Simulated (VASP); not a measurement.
VASP input:

### INCAR
```
SYSTEM = NaF
PREC = Accurate
ENCUT = 520
EDIFF = 1E-6
NELM = 100
ALGO = Normal
LREAL = .FALSE.
LASPH = .TRUE.
ISMEAR = 0
SIGMA = 0.05
GGA = PE
LWAVE = .FALSE.
LCHARG = .FALSE.
ISIF = 2
IBRION = 2
NSW = 2
EDIFFG = -0.01
```

**KPOINTS**
```
Automatic mesh
0
Gamma
7 7 7
0 0 0
```

**POSCAR**
```
NaF
1
    0.0000000000     2.3613000000     2.3613000000
    2.3613000000     0.0000000000     2.3613000000
    2.3613000000     2.3613000000     0.0000000000
Na F
1 1
Direct
 -0.0148223436   0.0148223436   0.0359971202
  0.5000000000   0.5000000000   0.5000000000
```

POTCAR, in this order: Na_pv F (PBE.64 set). Program: vasp_std.

Q: Does this input run properly? What does VASP do?

A: There is a fault: NSW is too small for the relaxation to finish. Convergence was not reached. Against the sound run, the energy per atom (σ→0) rises by 0.005 eV/atom; the pressure rises by 0.28 GPa; the band gap is nearly the same.

### standard output
```
 POSCAR found type information on POSCAR NaF
 POSCAR found :  2 types and       2 ions
 Reading from existing POTCAR
 Reading from existing POTCAR
 LDA part: xc-table for (Slater+PW92), standard interpolation
 POSCAR, INCAR and KPOINTS ok, starting setup
 WAVECAR not read
 entering main loop
       N       E                     dE             d eps       ncg     rms          rms(c)
DAV:   1     0.108052674086E+03    0.10805E+03   -0.75770E+03  2231   0.161E+03
DAV:   2    -0.281910099872E+01   -0.11087E+03   -0.10223E+03  2412   0.355E+02
DAV:   3    -0.940003047282E+01   -0.65809E+01   -0.65585E+01  2527   0.884E+01
DAV:   4    -0.946698832551E+01   -0.66958E-01   -0.66945E-01  2410   0.957E+00
DAV:   5    -0.946773457009E+01   -0.74624E-03   -0.74624E-03  2506   0.105E+00    0.545E+00
DAV:   6    -0.856233746100E+01    0.90540E+00   -0.40027E+00  2608   0.186E+01    0.189E+00
DAV:   7    -0.855070690170E+01    0.11631E-01   -0.33183E-02  2242   0.261E+00    0.106E+00
DAV:   8    -0.855200776591E+01   -0.13009E-02   -0.30856E-02  2212   0.461E+00    0.127E-01
DAV:   9    -0.855294679467E+01   -0.93903E-03   -0.43151E-03  2425   0.687E-01    0.918E-02
DAV:  10    -0.855286696443E+01    0.79830E-04   -0.55198E-04  2287   0.317E-01    0.117E-02
DAV:  11    -0.855286499374E+01    0.19707E-05   -0.16319E-05  2575   0.951E-02    0.340E-03
DAV:  12    -0.855286512704E+01   -0.13330E-06   -0.15204E-06  2272   0.244E-02
   1 F= -.85528651E+01 E0= -.85528651E+01  d E =-.855287E+01
 bond charge predicted
       N       E                     dE             d eps       ncg     rms          rms(c)
DAV:   1    -0.855551179558E+01   -0.26468E-02   -0.17170E+00  2350   0.140E+01    0.130E-01
DAV:   2    -0.855862606411E+01   -0.31143E-02   -0.32376E-02  2410   0.208E+00    0.605E-02
DAV:   3    -0.855857700520E+01    0.49059E-04   -0.22591E-04  2497   0.202E-01    0.390E-02
DAV:   4    -0.855854093061E+01    0.36075E-04   -0.13375E-04  2482   0.157E-01    0.591E-03
DAV:   5    -0.855854363187E+01   -0.27013E-05   -0.24509E-05  2305   0.473E-02    0.492E-03
DAV:   6    -0.855854365165E+01   -0.19784E-07   -0.30898E-07  1301   0.899E-03
   2 F= -.85585437E+01 E0= -.85585437E+01  d E =-.567852E-02
 ZBRENT: can't locate minimum, use default step
 trial-energy change:   -0.005679  1 .order   -0.005688   -0.006351   -0.005024
```

OUTCAR:
```
------------------------ aborting loop because EDIFF is reached ----------------------------------------
  FORCE on cell =-STRESS in cart. coord.  units (eV):
  Direction    XX          YY          ZZ          XY          YZ          ZX
  --------------------------------------------------------------------------------------
  Total        0.0118657     -0.1054866     -0.1311544     -0.0125783      0.0000000      0.0000000
  in kB        0.7219715     -6.4183673     -7.9801282     -0.7653275      0.0000000      0.0000000
  external PRESSURE =      -4.5588413 kB  Pullay stress =       0.0000000 kB
  volume of cell :       26.33
      direct lattice vectors                 reciprocal lattice vectors
     0.000000000  2.361300000  2.361300000    -0.211747766  0.211747766  0.211747766
     2.361300000  0.000000000  2.361300000     0.211747766 -0.211747766  0.211747766
     2.361300000  2.361300000  0.000000000     0.211747766  0.211747766 -0.211747766
  FREE ENERGIE OF THE ION-ELECTRON SYSTEM (eV)
  ---------------------------------------------------
  free  energy   TOTEN  =        -8.5585436517 eV

  energy  without entropy=       -8.5585436517  energy(sigma->0) =       -8.55854365
```
(Selected blocks of OUTCAR.)

To mend it, set NSW = 40.

The mended run (PBE GGA, plane waves, VASP's PBE PAW potentials (set 64)) converges, and its OSZICAR ends with
```
   5 F= -.85689638E+01 E0= -.85689638E+01  d E =-.160987E-01
```

The compound is NaF in the rock salt structure. In the starting cell atoms are displaced from their ideal sites.
